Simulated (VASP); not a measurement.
All values below come from PBE GGA, VASP's PBE PAW potentials (set 64) (plane waves; VASP).

The input files of a VASP run:

KPOINTS:
```
Automatic mesh
0
Gamma
6 6 6
0 0 0
```

File POSCAR:
```
LiCl
1.0
  0.0000000000   2.5421200000   2.5421200000
  2.5421200000   0.0000000000   2.5421200000
  2.5421200000   2.5421200000   0.0000000000
Li Cl
1 1
Cart
  0.0431041867  -0.0078017663   0.0277980822
  2.4990158133   2.5499217663   2.5143219178
```

**INCAR**
```
LREAL  =  .FALSE.
NELM  =  100   ! most electronic steps
LCHARG  =  .FALSE.
LASPH  =  .TRUE.   ! aspherical one-centre terms
PREC  =  Accurate
SIGMA  =  0.05
GGA  =  PE   ! PBE
EDIFF  =  1E-6   ! SCF stop (eV)
ENCUT  =  400   ! plane-wave cut-off (eV)
ISMEAR  =  -1   ! Fermi-Dirac
ISIF  =  2   ! forces and stress, cell fixed
LWAVE  =  .FALSE.
ALGO  =  Normal
SYSTEM  =  LiCl
```

POTCAR, in this order: Li_sv Cl (PBE.64 set). Program: vasp_std.

Problem. What will the output report for the number of irreducible k-points (NKPTS), largest plane-wave count, number of space-group operations, FFT grid (NGX, NGY, NGZ)?

Solution. 
```json
{
 "number of irreducible k-points (NKPTS)": "112",
 "largest_plane_wave_count": "609",
 "number_of_space_group_operations": "1",
 "FFT grid (NGX, NGY, NGZ)": "24 × 24 × 24"
}
```

The structure comes from a computed database's LiCl entry; how it stands against other phases isn't given here. The cell was not relaxed at this level, atoms are displaced from their ideal sites.
